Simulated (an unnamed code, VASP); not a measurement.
## H9C7 (C wire along [111], 14 atoms a period, H-terminated) in two plane-wave programs

Wanted: the spread between two codes on one cell, functional and k mesh. The cell is taken from a series of runs on this material, whose earlier steps may have relaxed, scaled, displaced or heated it; both programs get it as it stands.

Calculated with the unnamed code; plane waves, with VASP 6.6.1 beside it; PBE and r2SCAN.

### 1. The structure

The cell holds 32 atoms: 14 C and 18 H. Its edges and angles: a = 11.153 Å, b = 11.827 Å, c = 6.362 Å, α = 90.0°, β = 90.0°, γ = 90.0°. Vacuum lies along a and b. The structure's axis is c.

### 2. The unnamed code: single point, PBE

The unnamed code runs on its PAW soft_1 files.

With cell and atoms fixed, the geometry can't cause a difference; cores, projectors, grids and the points listed under the comparison can.

The input, input.yaml:

```yaml
crystal:
  lattice:
    - [11.153, 0.0, 0.0]
    - [0.0, 11.827, 0.0]
    - [0.0, 0.0, 6.3617675817]
  atoms:
    - { symbol: C, position: [0.388254397, 0.439154561, 0.007050078] }
    - { symbol: C, position: [0.611774613, 0.439154561, 0.007050078] }
    - { symbol: C, position: [0.388333707, 0.439194397, 0.24839435] }
    - { symbol: C, position: [0.500014505, 0.621608421, 0.248400948] }
    - { symbol: C, position: [0.611695303, 0.439194397, 0.24839435] }
    - { symbol: H, position: [0.307209544, 0.604963872, 0.278673487] }
    - { symbol: H, position: [0.500014505, 0.290057266, 0.278666604] }
    - { symbol: H, position: [0.692819466, 0.604963872, 0.278673487] }
    - { symbol: H, position: [0.307209544, 0.395036128, 0.304659846] }
    - { symbol: H, position: [0.500014505, 0.709942734, 0.304666729] }
    - { symbol: H, position: [0.692819466, 0.395036128, 0.304659846] }
    - { symbol: C, position: [0.388333707, 0.560805603, 0.334938983] }
    - { symbol: C, position: [0.500014505, 0.378391579, 0.334932385] }
    - { symbol: C, position: [0.611695303, 0.560805603, 0.334938983] }
    - { symbol: C, position: [0.388254397, 0.560845439, 0.576283256] }
    - { symbol: C, position: [0.500014505, 0.378306548, 0.576279582] }
    - { symbol: C, position: [0.611774613, 0.560845439, 0.576283256] }
    - { symbol: H, position: [0.305779065, 0.519439907, 0.632052021] }
    - { symbol: H, position: [0.385035104, 0.648902174, 0.632063692] }
    - { symbol: H, position: [0.420753969, 0.331651291, 0.632054978] }
    - { symbol: H, position: [0.579275041, 0.331651291, 0.632054978] }
    - { symbol: H, position: [0.614993906, 0.648902174, 0.632063692] }
    - { symbol: H, position: [0.694249945, 0.519439907, 0.632052021] }
    - { symbol: C, position: [0.500014505, 0.500000864, 0.666790904] }
    - { symbol: C, position: [0.500014505, 0.499999136, 0.916542429] }
    - { symbol: H, position: [0.305779065, 0.480560093, 0.951281312] }
    - { symbol: H, position: [0.385035104, 0.351097826, 0.951269641] }
    - { symbol: H, position: [0.420753969, 0.668348709, 0.951278355] }
    - { symbol: H, position: [0.579275041, 0.668348709, 0.951278355] }
    - { symbol: H, position: [0.614993906, 0.351097826, 0.951269641] }
    - { symbol: H, position: [0.694249945, 0.480560093, 0.951281312] }
    - { symbol: C, position: [0.500014505, 0.621693452, 0.007053752] }
kpoints:
  mp_grid: { grid: [1, 1, 13] }
  band_path: { path: ["Γ", Z], npoints: 90 }
scf:
  occupations: { method: fermi_dirac, width: 0.05 }
hamiltonian:
  xc: pbe
  pseudopotentials: { kind: paw, paw: { folder: soft_1 } }
output:
  dos: { e_range: [-5, 4] }
  write_potential: true
  write_density: true
  volumetric_format: npy
```

Started as:

```console
$ dft run input.yaml --threads 4 --pin off --max-ram 16384MiB --backend cpu --events-out ev --progress --plain --runs-dir out
```

Numbers of over 12 decimals in the logs are rounded to 6 here.

The program printed:

```text
Engine: dft, x86_64-unknown-linux-gnu
Pseudopotentials: kind: paw
Pseudopotential: C, paw, valence charge 4, recommended cutoff 420 eV (normal), soft_1/C.paw
Pseudopotential: H, paw, valence charge 1, recommended cutoff 420 eV (normal), soft_1/H.paw
Functional definition: PBE
  parameter kappa = 0.804
  parameter beta = 0.066725
  exchange = pbe_x(kappa = kappa, mu = beta*pi^2/3)
  correlation = pbe_c(beta = beta)
Crystal: 32 atoms, lattice volume = 839.159 Å³
Basis set: ecut = 420 eV, 16423 PW (Γ)
Bands: 69, of which v1, the nominal top of the filled ones, is band 37 counted from 1 (36 counted from 0)
Symmetry: 4 space group operations
Space group: P2/m (ITA 10), of the structure as read, at distance tolerance 9.4e-5 Å
k-points: 7 of 13
Non-local potential: C, projectors of the file, l = 0: 2, l = 1: 2, l = 2: 1
Non-local potential: H, projectors of the file, l = 0: 2, l = 1: 1
PAW form: soft (Blöchl's): semilocal exchange-correlation on the pseudo side does not see the compensation charge
PAW one-centre angular grid: C, 110 points (default); XC on 64 Gauss nodes
PAW one-centre angular grid: H, 110 points (default); XC on 64 Gauss nodes
Initial density: superposition of atomic densities (neutral atoms: chi_scale 0, normalization atom)
Initial wavefunctions: pseudopotential atomic-orbital guess
Functional: x = pbe(κ = 0.804, μ = 0.219515), c = pbe(β = 0.066725)
SCF iter   1: F=—  HF=-3818.448218 eV  |F-HF|=—  |Δ(HF+E_count)|=         —  Δρ=6.70e-2  dr2=4.55e1  ethr=3.10e-3  ⟨swp⟩=8.4  Hψ=2736  notcnv=0  defer=24
preconditioner: auto → Resta (q_TF=auto, 1.820 Å⁻¹)  ε∞=1.4  [insulator: Δε(μ)=8.733 eV  Ē_g=16.924 eV  σ=0.050 eV  W_gap=1.00  n_scr=78 (ndim 8)  ℏωp=11.0 eV  f_vac=0.644  D(μ)=0.00/eV (n_scr^D=0)  ε∞_Penn≈1.4  vacuum switching on, ρ_ref=2.1e-2 e/Å³]
SCF iter   2: F=—  HF=-3803.875143 eV  |F-HF|=—  |Δ(HF+E_count)|=    1.46e1  Δρ=2.99e-2  dr2=4.75e0  ethr=3.10e-3  ⟨swp⟩=4.3  Hψ=1064  notcnv=0  defer=185
SCF iter   3: F=—  HF=-3802.604456 eV  |F-HF|=—  |Δ(HF+E_count)|=    1.27e0  Δρ=9.89e-3  dr2=6.37e-1  ethr=3.10e-3  ⟨swp⟩=2.0  Hψ=632  notcnv=0  defer=185
SCF iter   4: F=—  HF=-3802.453245 eV  |F-HF|=—  |Δ(HF+E_count)|=   1.51e-1  Δρ=1.73e-3  dr2=2.49e-2  ethr=8.60e-4  ⟨swp⟩=3.3  Hψ=730  notcnv=0  defer=185
SCF iter   5: F=—  HF=-3802.451861 eV  |F-HF|=—  |Δ(HF+E_count)|=   1.38e-3  Δρ=5.33e-4  dr2=2.01e-3  ethr=3.36e-5  ⟨swp⟩=2.4  Hψ=595  notcnv=0  defer=185
SCF iter   6: F=—  HF=-3802.452102 eV  |F-HF|=—  |Δ(HF+E_count)|=   2.41e-4  Δρ=1.79e-4  dr2=1.10e-4  ethr=2.71e-6  ⟨swp⟩=2.0  Hψ=530  notcnv=0  defer=185
SCF iter   7: F=—  HF=-3802.452277 eV  |F-HF|=—  |Δ(HF+E_count)|=   1.74e-4  Δρ=2.63e-5  dr2=6.53e-6  ethr=1.49e-7  ⟨swp⟩=2.0  Hψ=557  notcnv=0  defer=185
SCF iter   8: F=—  HF=-3802.452087 eV  |F-HF|=—  |Δ(HF+E_count)|=   1.90e-4  Δρ=9.48e-6  dr2=7.54e-7  ethr=8.82e-9  ⟨swp⟩=2.0  Hψ=685  notcnv=0  defer=185
SCF iter   9: F=-3802.452087 eV  HF=-3802.452087 eV  |F-HF|=3.90e-9  |Δ(HF+E_count)|=   4.77e-8  Δρ=2.38e-6  dr2=4.27e-8  ethr=1.35e-10  ⟨swp⟩=27.1  Hψ=4569  notcnv=0
SCF 1 converged in 9 iterations: F = -3802.452087 eV  dr2 = 4.27e-8
  greatest PAW one-centre occupation: 0.654 electrons in one spin orbital (limit 2), on the C atom at site 16 (counted from 0), in its partial waves of l = 0
NSCF: frozen V_eff on 91 k-points
WARN: The output density's exchange-correlation potential varies sharply where the density is thin. Do not read a vacuum level from v_tot or v_xc, or from such a field of the output density. On a cell that repeats whose density bears no net charge and no dipole along the vacuum's axis use v_es (v_loc + v_h of the components); under efield.dipole_correction with no amplitude use v_es + v_field, which holds any externa [...]
SCF converged after 9 iterations
Free energy (F): -3802.452087 eV
Harris-Foulkes:  -3802.452087 eV  (|F-HF|=3.90e-9)
Internal energy: -3802.452087 eV  (E = F + TS)
E sigma→0 (E₀):  -3802.452087 eV
Fermi energy:    -1.570280 eV
--- Per-component energies (eV) ---
  E_band       = -717.839405
  E_kinetic    = 1497.882711
  E_local      = -15918.369957  (includes V_loc(G=0)·N_el)
  E_nonlocal   = 333.326986
  E_hartree    = 7260.093072
  E_xc         = -825.789694
  E_vxc        = -1027.285415  (∫ρ·V_xc dr)
  E_paw        = -1412.071688  (= ΣΔE_a)
  E_vpaw       = -123.562062  (= ΣTr[D̂ρ^β])
  E_aug_tail   = -0.019521  (compensation charges beyond the density's cutoff)
  E_ewald      = 5262.496004
  E_smearing   = -0.000000  (= −TS)
  E_closure    = -0.000000  (closes the sum)
  Σ components = -3802.452087   (vs F -3802.452087, Δ=0.00e0)
--- Band table (eV; the first three rows and the last of 7) ---
  k-point 0: bands = [... 33 lower, -5.3548, -4.1433, -4.1431, -3.9460, 0.8183, 1.6627, 1.7317, 1.8781, ... 28 higher]
  k-point 1: bands = [... 33 lower, -5.3570, -4.1477, -4.1476, -3.9769, 0.8337, 1.6792, 1.7558, 1.8980, ... 28 higher]
  k-point 2: bands = [... 33 lower, -5.2640, -4.1638, -4.1637, -4.0693, 0.8805, 1.7312, 1.8252, 1.9578, ... 28 higher]
  k-point 6: bands = [... 33 lower, -4.5803, -4.5802, -4.4296, -4.4296, 1.4202, 1.7147, 2.3447, 2.4796, ... 28 higher]
```

Elapsed: 49 s, on 4 threads of AMD EPYC 7R13 (Zen 3), shared host; peak memory 3 GiB.

### 3. VASP: single point, PBE

The same cell, functional, mesh and smearing now go to VASP, with its own data sets.

Lines of VASP's logs that name or quote its potential files are left out.

The input, INCAR:

```
SYSTEM = H9C7
PREC = Accurate
ENCUT = 520
EDIFF = 1E-06
NELM = 120
ISMEAR = -1
SIGMA = 0.05
LREAL = Auto
ALGO = Normal
GGA = PE
NBANDS = 60
LORBIT = 11
LWAVE = .FALSE.
LCHARG = .FALSE.
ISIF = 2
LASPH = .TRUE.
GGA_COMPAT = .FALSE.
EFERMI = MIDGAP
KPAR = 4
```

The input, POSCAR:

```
H9C7
1.0
   11.1530000000      0.0000000000      0.0000000000
    0.0000000000     11.8270000000      0.0000000000
    0.0000000000      0.0000000000      6.3617675817
C H
14 18
Direct
    0.3882398920      0.4391545610      0.0070500780
    0.6117601080      0.4391545610      0.0070500780
    0.3883192020      0.4391943970      0.2483943505
    0.5000000000      0.6216084210      0.2484009485
    0.6116807980      0.4391943970      0.2483943505
    0.3883192020      0.5608056030      0.3349389835
    0.5000000000      0.3783915790      0.3349323855
    0.6116807980      0.5608056030      0.3349389835
    0.3882398920      0.5608454390      0.5762832560
    0.5000000000      0.3783065480      0.5762795820
    0.6117601080      0.5608454390      0.5762832560
    0.5000000000      0.5000008640      0.6667909045
    0.5000000000      0.4999991360      0.9165424295
    0.5000000000      0.6216934520      0.0070537520
    0.3071950390      0.6049638720      0.2786734875
    0.5000000000      0.2900572660      0.2786666045
    0.6928049610      0.6049638720      0.2786734875
    0.3071950390      0.3950361280      0.3046598465
    0.5000000000      0.7099427340      0.3046667295
    0.6928049610      0.3950361280      0.3046598465
    0.3057645600      0.5194399070      0.6320520215
    0.3850205990      0.6489021740      0.6320636925
    0.4207394640      0.3316512910      0.6320549785
    0.5792605360      0.3316512910      0.6320549785
    0.6149794010      0.6489021740      0.6320636925
    0.6942354400      0.5194399070      0.6320520215
    0.3057645600      0.4805600930      0.9512813125
    0.3850205990      0.3510978260      0.9512696415
    0.4207394640      0.6683487090      0.9512783555
    0.5792605360      0.6683487090      0.9512783555
    0.6149794010      0.3510978260      0.9512696415
    0.6942354400      0.4805600930      0.9512813125
```

The input, KPOINTS:

```
Automatic mesh
0
Gamma
1 1 13
0 0 0
```

PAW data sets: C and H (PBE family, release 64).

Started as:

```console
$ mpirun -np 4 vasp_std
```

The program printed:

```text
[banner, memory and clock lines left out]
running    4 mpi-ranks, on    1 nodes
[...]
LDA part: xc-table for (Slater+PW92), standard interpolation
 POSCAR, INCAR and KPOINTS ok, starting setup
[...]
entering main loop
       N       E                     dE             d eps       ncg     rms          rms(c)
DAV:   1     0.522703893644E+03    0.52270E+03   -0.26588E+04   888   0.917E+02
DAV:   2    -0.104741625513E+03   -0.62745E+03   -0.59736E+03  1216   0.216E+02
DAV:   3    -0.207034251174E+03   -0.10229E+03   -0.10175E+03  1064   0.899E+01
DAV:   4    -0.210645718394E+03   -0.36115E+01   -0.36025E+01  1248   0.212E+01
[...]
DAV:  20    -0.193663016402E+03   -0.18622E-04   -0.28259E-06   840   0.435E-03    0.611E-04
DAV:  21    -0.193663017997E+03   -0.15945E-05   -0.28911E-07   872   0.168E-03    0.442E-04
DAV:  22    -0.193663018678E+03   -0.68095E-06   -0.10558E-07   712   0.102E-03
   1 F= -.19366302E+03 E0= -.19366302E+03  d E =-.231220E-20
```

Parts of OUTCAR (step 3):

```text
  Total        0.0464290      0.0370798      0.0778807      0.0000000     -0.0012854      0.0000000
  in kB        0.0886453      0.0707951      0.1486950      0.0000000     -0.0024542      0.0000000
  external PRESSURE =       0.1027118 kB  Pullay stress =       0.0000000 kB

 POSITION                                       TOTAL-FORCE (eV/Angst)
 -----------------------------------------------------------------------------------
      4.33004      5.19388      0.04485        -0.004754     -0.000518      0.002799
      6.82296      5.19388      0.04485         0.004754     -0.000518      0.002799
      4.33092      5.19435      1.58023        -0.000705     -0.004681     -0.000152
      5.57650      7.35176      1.58027         0.000000      0.009056      0.008649
      6.82208      5.19435      1.58023         0.000705     -0.004681     -0.000152
      4.33092      6.63265      2.13080        -0.000705      0.004681      0.000152
      5.57650      4.47524      2.13076         0.000000     -0.009056     -0.008649
      6.82208      6.63265      2.13080         0.000705      0.004681      0.000152
      4.33004      6.63312      3.66618        -0.004754      0.000518     -0.002799
      5.57650      4.47423      3.66616         0.000000      0.001391      0.004943
      6.82296      6.63312      3.66618         0.004754      0.000518     -0.002799
      5.57650      5.91351      4.24197         0.000000     -0.000508      0.010292
      5.57650      5.91349      5.83083         0.000000      0.000508     -0.010292
      5.57650      7.35277      0.04487         0.000000     -0.001391     -0.004943
[...]
-----------------------------------------------------------------------------------
    total drift:                               -0.000000     -0.000000     -0.000000

  FREE ENERGIE OF THE ION-ELECTRON SYSTEM (eV)
  ---------------------------------------------------
  free  energy   TOTEN  =      -193.6630186779 eV

  energy  without entropy=     -193.6630186779  energy(sigma->0) =     -193.66301868

[... 3 further parts left out ...]
[key lines of the parts left out:]
E-fermi :  -1.9554
```

### 4. Differences

Known differences besides the potentials themselves: the cutoff is 420 eV in the unnamed code and 520 eV in VASP (PREC = Accurate, projectors in real space). Total energies have different zeros and are not compared.

The two programs side by side:

| quantity | unnamed code | VASP | difference |
| --- | --- | --- | --- |
| gap on the k mesh (eV) | 4.764 | 4.763 | +0.001 |

A gap on the mesh is an upper bound, since the band edges may lie between its points.

### 5. VASP: single point, r2SCAN

A single point takes one fixed geometry, so differences don't come from the geometry; what else differs is listed under the comparison.

The input, INCAR:

```
SYSTEM = H9C7
PREC = Accurate
ENCUT = 580
EDIFF = 1E-06
NELM = 120
ISMEAR = -1
SIGMA = 0.05
LREAL = Auto
ALGO = Normal
METAGGA = R2SCAN
LASPH = .TRUE.
NBANDS = 60
LORBIT = 11
LWAVE = .FALSE.
LCHARG = .FALSE.
ISIF = 2
GGA_COMPAT = .FALSE.
EFERMI = MIDGAP
LMIXTAU = .TRUE.
KPAR = 4
```

POSCAR is that of step 3.

The input, KPOINTS:

```
Automatic mesh
0
Gamma
1 1 10
0 0 0
```

Started as:

```console
$ mpirun -np 4 vasp_std
```

The program printed:

```text
[banner, memory and clock lines left out]
running    4 mpi-ranks, on    1 nodes
[...]
|                                                                             |
|               ----> ADVICE to this user running VASP <----                  |
|                                                                             |
|     You enforced a specific xc type in the INCAR file but a different       |
|     [... a line on the potential file left out ...]
|     I HOPE YOU KNOW WHAT YOU ARE DOING!                                     |
|                                                                             |

 LDA part: xc-table for (None), standard interpolation
 POSCAR, INCAR and KPOINTS ok, starting setup
[...]
entering main loop
       N       E                     dE             d eps       ncg     rms          rms(c)
DAV:   1     0.535040168821E+03    0.53504E+03   -0.28144E+04   736   0.100E+03
DAV:   2    -0.126872962111E+03   -0.66191E+03   -0.62737E+03  1036   0.226E+02
DAV:   3    -0.232334067166E+03   -0.10546E+03   -0.10489E+03   920   0.929E+01
DAV:   4    -0.235864083155E+03   -0.35300E+01   -0.35226E+01  1024   0.213E+01
[...]
DAV:  32    -0.204913900081E+03    0.10668E-05   -0.52468E-06   748   0.151E-02    0.173E-04
DAV:  33    -0.204913903049E+03   -0.29678E-05   -0.13987E-06   560   0.834E-03    0.101E-04
DAV:  34    -0.204913903578E+03   -0.52967E-06   -0.90919E-07   536   0.654E-03
   1 F= -.20491390E+03 E0= -.20491390E+03  d E =0.000000E+00
```

Parts of OUTCAR (step 5):

```text
  Total       -3.1119343     -3.1161468     -3.0149521      0.0000000     -0.0036553      0.0000000
  in kB       -5.9415110     -5.9495537     -5.7563462      0.0000000     -0.0069790      0.0000000
  external PRESSURE =      -5.8824703 kB  Pullay stress =       0.0000000 kB

 POSITION                                       TOTAL-FORCE (eV/Angst)
 -----------------------------------------------------------------------------------
      4.33004      5.19388      0.04485        -0.063122     -0.036713     -0.075548
      6.82296      5.19388      0.04485         0.063122     -0.036713     -0.075548
      4.33092      5.19435      1.58023        -0.040413     -0.022765      0.063412
      5.57650      7.35176      1.58027         0.000000      0.046770      0.063007
      6.82208      5.19435      1.58023         0.040413     -0.022765      0.063412
      4.33092      6.63265      2.13080        -0.040413      0.022765     -0.063412
      5.57650      4.47524      2.13076         0.000000     -0.046770     -0.063007
      6.82208      6.63265      2.13080         0.040413      0.022765     -0.063412
      4.33004      6.63312      3.66618        -0.063122      0.036713      0.075548
      5.57650      4.47423      3.66616         0.000000     -0.073036      0.076833
      6.82296      6.63312      3.66618         0.063122      0.036713      0.075548
      5.57650      5.91351      4.24197         0.000000     -0.000281     -0.013179
      5.57650      5.91349      5.83083         0.000000      0.000281      0.013179
      5.57650      7.35277      0.04487         0.000000      0.073036     -0.076833
[...]
-----------------------------------------------------------------------------------
    total drift:                               -0.000000     -0.000005     -0.000068

  FREE ENERGIE OF THE ION-ELECTRON SYSTEM (eV)
  ---------------------------------------------------
  free  energy   TOTEN  =      -204.9139035784 eV

  energy  without entropy=     -204.9139035784  energy(sigma->0) =     -204.91390358

[... 3 further parts left out ...]
[key lines of the parts left out:]
E-fermi :  -1.7790
```

### 6. The unnamed code: single point, r2SCAN

The same cell, functional, mesh and smearing now go to the unnamed code, which takes its cutoff from its data sets.

The cell is taken from a series of runs on this material, whose earlier steps may have relaxed, scaled, displaced or heated it; both programs get it as it stands.

input.yaml, as its differences from that of step 2:

```diff
@@ -39,3 +39,3 @@
 kpoints:
-  mp_grid: { grid: [1, 1, 13] }
+  mp_grid: { grid: [1, 1, 10] }
   band_path: { path: ["Γ", Z], npoints: 90 }
@@ -44,8 +44,3 @@
 hamiltonian:
-  xc: pbe
+  xc: r2scan
   pseudopotentials: { kind: paw, paw: { folder: soft_1 } }
-output:
-  dos: { e_range: [-5, 4] }
-  write_potential: true
-  write_density: true
-  volumetric_format: npy
```

Started as:

```console
$ dft run input.yaml --threads 4 --pin off --max-ram 16384MiB --backend cpu --events-out ev --progress --plain --runs-dir out
```

The program printed:

```text
[...]
Crystal: 32 atoms, lattice volume = 839.159 Å³
Basis set: ecut = 500 eV, 21349 PW (Γ), exchange–correlation on 360×360×192 points (64 copies of the dense FFT grid, shifted against one another)
Bands: 69, of which v1, the nominal top of the filled ones, is band 37 counted from 1 (36 counted from 0)
[... 1 set-up line as in the run before ...]
[...]
k-points: 6 of 10
[...]
--- Band table (eV; the first three rows and the last of 6) ---
  k-point 0: bands = [... 33 lower, -5.6314, -4.3588, -4.3586, -4.1170, 1.3242, 2.2084, 2.3133, 2.4546, ... 28 higher]
  k-point 1: bands = [... 33 lower, -5.6290, -4.3675, -4.3673, -4.1733, 1.3504, 2.2376, 2.3537, 2.4888, ... 28 higher]
  k-point 2: bands = [... 33 lower, -5.4123, -4.4002, -4.4001, -4.3411, 1.4312, 2.3301, 2.4700, 2.5925, ... 28 higher]
  k-point 5: bands = [... 33 lower, -4.7825, -4.7824, -4.6921, -4.6920, 2.0093, 2.1301, 2.9655, 3.1027, ... 28 higher]
[key lines of the parts left out:]
SCF converged after 9 iterations
Free energy (F): -3813.918914 eV
Fermi energy:    -1.404903 eV
```

The job ended after 79 s (4 threads of AMD EPYC 7R13 (Zen 3), shared host; peak memory 4.8 GiB).

### 7. Comparison

What differs besides the data sets and the points named for the pairs above, as far as they apply: VASP keeps PBE cores, the unnamed code makes them for the functional; the cutoff is 500 eV in the unnamed code and 580 eV in VASP (PREC = Accurate, projectors in real space). Total energies have different zeros and are not compared.

Both answers:

| quantity | unnamed code | VASP | difference |
| --- | --- | --- | --- |
| gap on the k mesh (eV) | 5.441 | 5.460 | -0.018 |

A gap on the mesh is an upper bound, since the band edges may lie between its points.

### 8. Outcome

| Quantity | Value |
| --- | --- |
| difference in gap on the k mesh (single point, PBE) | 7.8e-4 eV |
| difference in gap on the k mesh (single point, r2SCAN) | -0.018 eV |

The difference in gap on the k mesh is -0.018 eV (single point, r2SCAN), within the 0.08 eV picked in this series as the mark of a large difference. How closely two codes agree says nothing of how well the functional describes the real material.

[Lines on the potential files, build, host, timing and source positions are cut from VASP's logs without a mark.]

[Logs are printed without paths, hosts, clocks, repeated set-up lines and the standing remarks that a program may print on its own settings, such as how far it seeks lower states.]

[Hosts, paths, dates, database ids (printed as entryN), source tags and the programs' standing remarks are cut or masked in the printed files.]

[VASP runs that did not converge can be left out without a line of their own.]
